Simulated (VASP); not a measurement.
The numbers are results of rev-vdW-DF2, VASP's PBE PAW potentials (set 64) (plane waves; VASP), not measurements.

VASP ran on this input.

POSCAR:
```
MoSe2
1
    1.6675710833    -2.8883182719     0.0000000000
    1.6675710833     2.8883182719     0.0000000000
    0.0000000000     0.0000000000    13.1321036720
Mo Se
2 4
Direct
  0.3333330000   0.6666670000   0.2500000000
  0.6666670000   0.3333330000   0.7500000000
  0.3333330000   0.6666670000   0.8790436878
  0.6666670000   0.3333330000   0.3790436878
  0.6666670000   0.3333330000   0.1209563122
  0.3333330000   0.6666670000   0.6209563122
```

### INCAR
```
SYSTEM = MoSe2
PREC = Accurate; ENCUT = 520; LREAL = .False.
LASPH = .True.
EDIFF = 1E-7; NELM = 100; ALGO = Normal
LMAXMIX = 4
ISMEAR = 0; SIGMA = 0.05
GGA = MK; LUSE_VDW = .True.; AGGAC = 0.0
PARAM1 = 0.1234568; PARAM2 = 0.7114; ZAB_VDW = -1.8867
IBRION = 2; NSW = 30; ISIF = 4
EDIFFG = -0.01
LWAVE = .False.; LCHARG = .False.
```

**KPOINTS**
```
Automatic
0
Gamma
8 8 2
0 0 0
```

POTCAR, in this order: Mo_sv Se (PBE.64 set). Program: vasp_std.

The run wrote:

File OSZICAR:
```
       N       E                     dE             d eps       ncg     rms          rms(c)
DAV:   1     0.446103973074E+03    0.44610E+03   -0.28865E+04  1416   0.156E+03
DAV:   2    -0.537433362171E+01   -0.45148E+03   -0.44082E+03  1552   0.376E+02
DAV:   3    -0.307949962304E+02   -0.25421E+02   -0.25201E+02  1559   0.746E+01
DAV:   4    -0.314607782429E+02   -0.66578E+00   -0.66325E+00  1577   0.113E+01
DAV:   5    -0.314744133935E+02   -0.13635E-01   -0.13630E-01  1604   0.152E+00    0.229E+01
DAV:   6    -0.302843858114E+02    0.11900E+01   -0.21030E+01  1366   0.222E+01    0.753E+00
DAV:   7    -0.296880279771E+02    0.59636E+00   -0.13540E+01  1431   0.161E+01    0.634E+00
DAV:   8    -0.293034877882E+02    0.38454E+00   -0.16781E+00  1571   0.638E+00    0.168E+00
DAV:   9    -0.293062921813E+02   -0.28044E-02   -0.19609E-01  1627   0.203E+00    0.924E-01
DAV:  10    -0.293002896472E+02    0.60025E-02   -0.37903E-02  1579   0.104E+00    0.144E-01
DAV:  11    -0.293005135194E+02   -0.22387E-03   -0.13390E-03  1527   0.195E-01    0.527E-02
DAV:  12    -0.293004845691E+02    0.28950E-04   -0.17066E-04  1619   0.743E-02    0.152E-02
DAV:  13    -0.293004867879E+02   -0.22188E-05   -0.43454E-05  1601   0.367E-02    0.969E-03
DAV:  14    -0.293004861618E+02    0.62615E-06   -0.58259E-06  1639   0.126E-02    0.118E-03
DAV:  15    -0.293004861864E+02   -0.24611E-07   -0.23757E-07  1260   0.242E-03
   1 F= -.29300486E+02 E0= -.29300486E+02  d E =-.293005E+02
       N       E                     dE             d eps       ncg     rms          rms(c)
DAV:   1    -0.293192108408E+02   -0.18725E-01   -0.15104E+00  1254   0.608E+00    0.947E-01
DAV:   2    -0.293209583953E+02   -0.17476E-02   -0.86224E-02  1443   0.121E+00    0.382E-01
DAV:   3    -0.293200374433E+02    0.92095E-03   -0.12199E-02  1491   0.565E-01    0.333E-01
DAV:   4    -0.293193176512E+02    0.71979E-03   -0.27004E-03  1567   0.248E-01    0.160E-01
DAV:   5    -0.293193003865E+02    0.17265E-04   -0.35837E-04  1499   0.940E-02    0.335E-02
DAV:   6    -0.293192866000E+02    0.13787E-04   -0.57988E-05  1538   0.405E-02    0.960E-03
DAV:   7    -0.293192869717E+02   -0.37168E-06   -0.42592E-06  1632   0.863E-03    0.310E-03
DAV:   8    -0.293192870667E+02   -0.95034E-07   -0.33039E-07  1256   0.338E-03
   2 F= -.29319287E+02 E0= -.29319287E+02  d E =-.188009E-01
       N       E                     dE             d eps       ncg     rms          rms(c)
DAV:   1    -0.293193129578E+02   -0.25986E-04   -0.21737E-03  1282   0.231E-01    0.354E-02
DAV:   2    -0.293193157586E+02   -0.28007E-05   -0.12537E-04  1457   0.463E-02    0.149E-02
DAV:   3    -0.293193149357E+02    0.82293E-06   -0.19740E-05  1483   0.225E-02    0.131E-02
DAV:   4    -0.293193139163E+02    0.10193E-05   -0.42472E-06  1573   0.983E-03    0.611E-03
DAV:   5    -0.293193140803E+02   -0.16396E-06   -0.54570E-07  1352   0.362E-03    0.123E-03
DAV:   6    -0.293193140420E+02    0.38231E-07   -0.76441E-08   851   0.146E-03
   3 F= -.29319314E+02 E0= -.29319314E+02  d E =-.188279E-01
       N       E                     dE             d eps       ncg     rms          rms(c)
DAV:   1    -0.293498377136E+02   -0.30524E-01   -0.13886E+00  1240   0.737E+00    0.100E+00
DAV:   2    -0.293329033782E+02    0.16934E-01   -0.11217E-01  1446   0.174E+00    0.543E-01
DAV:   3    -0.293286330704E+02    0.42703E-02   -0.19830E-02  1471   0.734E-01    0.211E-01
DAV:   4    -0.293272329186E+02    0.14002E-02   -0.63258E-03  1529   0.380E-01    0.111E-01
DAV:   5    -0.293271294307E+02    0.10349E-03   -0.61565E-04  1506   0.116E-01    0.217E-02
DAV:   6    -0.293271275918E+02    0.18389E-05   -0.53381E-05  1504   0.338E-02    0.114E-02
DAV:   7    -0.293271286105E+02   -0.10187E-05   -0.44107E-06  1536   0.111E-02    0.415E-03
DAV:   8    -0.293271285391E+02    0.71342E-07   -0.68309E-07  1307   0.484E-03
   4 F= -.29327129E+02 E0= -.29327129E+02  d E =-.781450E-02
       N       E                     dE             d eps       ncg     rms          rms(c)
DAV:   1    -0.293784633545E+02   -0.51335E-01   -0.28634E+00  1240   0.106E+01    0.144E+00
DAV:   2    -0.293435007914E+02    0.34963E-01   -0.23552E-01  1461   0.251E+00    0.790E-01
DAV:   3    -0.293345360816E+02    0.89647E-02   -0.43368E-02  1472   0.107E+00    0.306E-01
DAV:   4    -0.293315648807E+02    0.29712E-02   -0.13126E-02  1501   0.548E-01    0.163E-01
DAV:   5    -0.293313355639E+02    0.22932E-03   -0.12731E-03  1527   0.168E-01    0.307E-02
DAV:   6    -0.293313318582E+02    0.37058E-05   -0.10414E-04  1490   0.466E-02    0.166E-02
DAV:   7    -0.293313335836E+02   -0.17254E-05   -0.83452E-06  1557   0.155E-02    0.562E-03
DAV:   8    -0.293313335025E+02    0.81041E-07   -0.12009E-06  1445   0.621E-03    0.132E-03
DAV:   9    -0.293313335061E+02   -0.35898E-08   -0.15071E-07  1049   0.185E-03
   5 F= -.29331334E+02 E0= -.29331334E+02  d E =-.120195E-01
```

**OUTCAR**
```
------------------------ aborting loop because EDIFF is reached ----------------------------------------
  FORCE on cell =-STRESS in cart. coord.  units (eV):
  Direction    XX          YY          ZZ          XY          YZ          ZX
  --------------------------------------------------------------------------------------
  Total       -0.6748440     -0.6748442     -0.6250674      0.0000000      0.0000000      0.0000000
  in kB       -8.5471292     -8.5471313     -7.9166913      0.0000000      0.0000000      0.0000000
  external PRESSURE =      -8.3369839 kB  Pullay stress =       0.0000000 kB
  volume of cell :      126.50
      direct lattice vectors                 reciprocal lattice vectors
     1.657134544 -2.870241592 -0.000000000     0.301725651 -0.174201364  0.000000000
     1.657134544  2.870241592 -0.000000000     0.301725651  0.174201364 -0.000000000
     0.000000000  0.000000000 13.298035312     0.000000000 -0.000000000  0.075199078
  FREE ENERGIE OF THE ION-ELECTRON SYSTEM (eV)
  ---------------------------------------------------
  free  energy   TOTEN  =       -29.3313335061 eV

  energy  without entropy=      -29.3313335061  energy(sigma->0) =      -29.33133351

 reached required accuracy - stopping structural energy minimisation
```
(Selected blocks of OUTCAR.)

### CONTCAR
```
MoSe2
   1.00000000000000
     1.6571345443427410   -2.8702415919081612   -0.0000000000000000
     1.6571345443427410    2.8702415919081612   -0.0000000000000000
     0.0000000000000000    0.0000000000000000   13.2980353117922334
  Mo              Se
     2     4
Direct
     0.3333330000000032    0.6666669999999968    0.2500000000000000
     0.6666669999999968    0.3333330000000032    0.7500000000000000
     0.3333330000000032    0.6666669999999968    0.8759876398545892
     0.6666669999999968    0.3333330000000032    0.3759876398545892
     0.6666669999999968    0.3333330000000032    0.1240123601454108
     0.3333330000000032    0.6666669999999968    0.6240123601454108
```

The compound is MoSe2 in the 2H layered structure. This cell is one point of a volume scan, at 1.03 of the reference volume. Symmetry was kept, so distortions that lower it aren't found.
